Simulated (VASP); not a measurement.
The system is ZnHg.

```
CELL_PARAMETERS angstrom
2.00753 3.45763 0.05105
-2.08963 3.50503 0.03769
0.02140 0.08207 6.03814
ATOMIC_POSITIONS crystal
Zn 0.33068 0.33500 0.99846
Zn 0.66013 0.67043 0.50398
Hg 0.33815 0.34369 0.38644
Hg 0.66780 0.66520 0.88457
```

The cell was built by a generator and needn't be a form met in nature.

Base run:

```yaml
Program: VASP 6.6.1
Functional: revPBE
Potentials_or_basis: VASP PAW PBE potentials, release 64 (Zn, Hg)
Cutoff: 520 eV
k_mesh: 5 × 5 × 3, shifted
Occupations: fermi-dirac, width 0.1 eV
Spin: no spin polarisation
```

Its results: band gap on the k mesh none (metal or under the smearing width); pressure 23.6 GPa; largest force 2.031 eV/Å.

**Question.** The run is repeated on the same cell with these changes: functional from revPBE to r2SCAN; further incar settings from ALGO = Fast; EDIFF = 1e-06; NBANDS = 32 to ALGO = Normal; EDIFF = 1e-07; NBANDS = 32. What comes out?

**Answer.** Band gap on the k mesh none (metal or under the smearing width); pressure 18.7 GPa; largest force 1.926 eV/Å.

Caveats: so large a pressure means that the cell lies far from this level's equilibrium, or that cutoff or potentials fall short; the potentials were made for another functional, which shifts forces and pressure.

Wall times with 4 atoms in the input: revPBE single point, 69 s; r2SCAN single point, 4.1 min. They ran on one MPI rank of Intel Xeon Platinum 8559C (Emerald Rapids). Launch command: `mpirun -np 1 vasp_std > vasp.out`. Each time covers all that its run computed. The hosts were shared with other jobs.
